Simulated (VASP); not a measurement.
Computed with PBEsol GGA, VASP's PBE PAW potentials (set 64) (plane waves; VASP).

The input files of a VASP run:

INCAR:
```
SYSTEM = SrN2
PREC = Accurate
ENCUT = 520
EDIFF = 1E-7
NELM = 100
ALGO = Normal
LREAL = .FALSE.
LASPH = .TRUE.
ISMEAR = 0
SIGMA = 0.05
GGA = PS
LMAXMIX = 4
LWAVE = .FALSE.
LCHARG = .FALSE.
LORBIT = 11
ICHARG = 11
```

File KPOINTS:
```
k-points along high-symmetry lines
10
Line-mode
Reciprocal
  0.000000   0.000000   0.000000 ! GAMMA
  0.000000   0.000000   0.500000 ! X

  0.000000   0.000000   0.500000 ! X
  0.250000   0.250000   0.250000 ! P

  0.250000   0.250000   0.250000 ! P
  0.000000   0.500000   0.000000 ! N

  0.000000   0.500000   0.000000 ! N
  0.000000   0.000000   0.000000 ! GAMMA

  0.000000   0.000000   0.000000 ! GAMMA
  0.500000   0.500000  -0.500000 ! M

  0.500000   0.500000  -0.500000 ! M
  0.341773   0.658227  -0.341773 ! S

 -0.341773   0.341773   0.341773 ! S_0
  0.000000   0.000000   0.000000 ! GAMMA

  0.000000   0.000000   0.500000 ! X
 -0.183546   0.183546   0.500000 ! R

  0.500000   0.500000  -0.183546 ! G
  0.500000   0.500000  -0.500000 ! M
```

File POSCAR:
```
SrN2
1
   -1.8880965188     1.8880965188     3.1167052997
    1.8880965188    -1.8880965188     3.1167052997
    1.8880965188     1.8880965188    -3.1167052997
Sr N
1 2
Direct
  0.0000000000   0.0000000000   0.0000000000
  0.6001974773   0.6001974773   0.0000000000
  0.3998025227   0.3998025227   0.0000000000
```

POTCAR, in this order: Sr_sv N (PBE.64 set). Program: vasp_std. Read from the step before: CHGCAR.

Output of the run:

File OUTCAR:
```
 ion  position               nearest neighbor table
   1  0.000  0.000  0.000-   2 2.49   3 2.49   2 2.74   3 2.74   2 2.74   3 2.74   2 2.74   3 2.74
                             3 2.74   2 2.74
   2  0.600  0.600  0.000-   3 1.25   1 2.49   1 2.74   1 2.74   1 2.74   1 2.74
   3  0.400  0.400  0.000-   2 1.25   1 2.49   1 2.74   1 2.74   1 2.74   1 2.74
  LATTYP: Found a body centered tetragonal cell.
 ALAT       =     3.7761930376
 C/A-ratio  =     1.6507129104
 Subroutine PRICEL returns:
 Original cell was already a primitive cell.
 Subroutine GETGRP returns: Found 16 space group operations
The static configuration has the point symmetry D_4h.
The dynamic configuration has the point symmetry D_4h.
 Subroutine INISYM returns: Found 16 space group operations
   k-points           NKPTS =     90   k-points in BZ     NKDIM =     90   number of bands    NBANDS=     14
   number of dos      NEDOS =    301   number of ions     NIONS =      3
   total plane-waves  NPLWV =  32768
   dimension x,y,z NGX =    32 NGY =   32 NGZ =   32
   dimension x,y,z NGXF=    64 NGYF=   64 NGZF=   64
   ions per type =               1   2
   PREC   = accura    normal or accurate (medium, high low for compatibility)
   ISTART =      0    job   : 0-new  1-cont  2-samecut
   ICHARG =     11    charge: 1-file 2-atom 10-const
   ISPIN  =      1    spin polarized calculation?
   LNONCOLLINEAR =      F non collinear calculations
   LSORBIT =      F    spin-orbit coupling
   INIWAV =      1    electr: 0-lowe 1-rand  2-diag
   ENCUT  =  520.0 eV  38.22 Ry    6.18 a.u.   7.63  7.63  7.63*2*pi/ulx,y,z
   NELM   =    100;   NELMIN=  2; NELMDL= -5     # of ELM steps
   EDIFF  = 0.1E-06   stopping-criterion for ELM
   LREAL  =      F    real-space projection
   NLSPLINE    = F    spline interpolate recip. space projectors
   LMAXMIX     =    4 max onsite mixed and CHGCAR
   VOSKOWN=      0    Vosko Wilk Nusair interpolation
   EDIFFG = 0.1E-05   stopping-criterion for IOM
   NSW    =      0    number of steps for IOM
   NBLOCK =      1;   KBLOCK =      1    inner block; outer block
   IBRION =     -1    ionic relax: 0-MD 1-quasi-New 2-CG
   NFREE  =      0    steps in history (QN), initial steepest desc. (CG)
   ISIF   =      2    stress and relaxation
   ISYM   =      2    0-nonsym 1-usesym 2-fastsym
   TEIN   =    0.0    initial temperature
   TEBEG  =    0.0;   TEEND  =   0.0 temperature during run
   SMASS  =  -3.00    Nose mass-parameter (am)
   PSTRESS=    0.0 pullay stress
   NELECT =      20.0000    total number of electrons
   EFERMI =   0.00;   METHOD = LEGACY
   ISMEAR =     0;   SIGMA  =   0.05  broadening in eV -4-tet -1-fermi 0-gaus
   IALGO  =     38    algorithm
   LDIAG  =      T    sub-space diagonalisation (order eigenvalues)
   IMIX   =      4    mixing-type and parameters
     AMIX     =   0.40;   BMIX     =  1.00
     AMIX_MAG =   1.60;   BMIX_MAG =  1.00
     AMIN     =   0.10
   GGA     = PS    functional components
   VOSKOWN =     0    Vosko Wilk Nusair interpolation
   LHFCALC =     F    Hartree Fock is set to
   LHFONE  =     F    Hartree Fock one center treatment
   AEXX    =    0.0000 exact exchange contribution
   IVDW    =     0    specifies the selected vdW correction
   LEPSILON=     F    determine dielectric tensor
   LRPA    =     F    only Hartree local field effects (RPA)
  energy-cutoff  :      520.00
  volume of cell :       44.44
      direct lattice vectors                 reciprocal lattice vectors
    -1.888096519  1.888096519  3.116705300     0.000000000  0.264816970  0.160425819
     1.888096519 -1.888096519  3.116705300     0.264816970  0.000000000  0.160425819
     1.888096519  1.888096519 -3.116705300     0.264816970  0.264816970  0.000000000
 k-point     1 :   0.0000 0.0000 0.0000  plane waves:    1183
 k-point     2 :   0.0000 0.0000 0.0556  plane waves:    1198
 k-point     3 :   0.0000 0.0000 0.1111  plane waves:    1206
 k-point     4 :   0.0000 0.0000 0.1667  plane waves:    1200
 k-point     5 :   0.0000 0.0000 0.2222  plane waves:    1200
 k-point     6 :   0.0000 0.0000 0.2778  plane waves:    1198
 k-point     7 :   0.0000 0.0000 0.3333  plane waves:    1194
...
```

OSZICAR:
```
       N       E                     dE             d eps       ncg     rms          rms(c)
DAV:   1     0.939719392985E+02    0.93972E+02   -0.10898E+04  2520   0.137E+03
DAV:   2    -0.156582583641E+02   -0.10963E+03   -0.10675E+03  3182   0.271E+02
DAV:   3    -0.207417333332E+02   -0.50835E+01   -0.50147E+01  3746   0.583E+01
DAV:   4    -0.208746297165E+02   -0.13290E+00   -0.13286E+00  3536   0.767E+00
DAV:   5    -0.208761533966E+02   -0.15237E-02   -0.15236E-02  3656   0.812E-01
DAV:   6    -0.208761823907E+02   -0.28994E-04   -0.28994E-04  3566   0.789E-02
DAV:   7    -0.208761825554E+02   -0.16465E-06   -0.16494E-06  3686   0.788E-03
DAV:   8    -0.208761825572E+02   -0.18797E-08   -0.19236E-08  2430   0.764E-04
   1 F= -.20876183E+02 E0= -.20875777E+02  d E =-.810180E-03
```

File OUTCAR:
```
 val. band max:        4.3159112762   @ k =   0.0556   0.4444   0.0556

 cond. band min:       4.3915350769   @ k =   0.0000   0.4444   0.0000



 k-point     1 :       0.0000    0.0000    0.0000
  band No.  band energies     occupation
      1     -30.6188      2.00000
      2     -17.3582      2.00000
      3     -12.6272      2.00000
      4     -12.6272      2.00000
      5     -12.4733      2.00000
      6      -5.3766      2.00000
      7      -3.0656      2.00000
      8      -1.6547      2.00000
      9      -1.6547      2.00000
     10       3.4560      2.00000
     11       3.4560      2.00000
     12       6.5851      0.00000
     13       6.9517      0.00000
     14       9.3398      0.00000

 k-point     2 :       0.0000    0.0000    0.0556
  band No.  band energies     occupation
      1     -30.6158      2.00000
      2     -17.3721      2.00000
      3     -12.6381      2.00000
      4     -12.6054      2.00000
      5     -12.4803      2.00000
      6      -5.3866      2.00000
      7      -3.0616      2.00000
      8      -1.7435      2.00000
      9      -1.6636      2.00000
     10       3.3880      2.00000
     11       3.5543      2.00000
     12       6.7120      0.00000
     13       7.0998      0.00000
     14       9.4711      0.00000

 k-point     3 :       0.0000    0.0000    0.1111
  band No.  band energies     occupation
      1     -30.6074      2.00000
      2     -17.4063      2.00000
      3     -12.6694      2.00000
      4     -12.5566      2.00000
      5     -12.5006      2.00000
      6      -5.4119      2.00000
      7      -3.0556      2.00000
      8      -1.9447      2.00000
      9      -1.6861      2.00000
     10       3.2008      2.00000
     11       3.8339      2.00000
     12       7.0823      0.00000
     13       7.4671      0.00000
     14       9.8630      0.00000

 k-point     4 :       0.0000    0.0000    0.1667
  band No.  band energies     occupation
      1     -30.5947      2.00000
...
```

The density is held fixed in this step, so its total energy and stress have no physical meaning.

The structure comes from a computed database's SrN2 entry (I4/mmm); how it stands against other phases isn't given here. It was relaxed first.
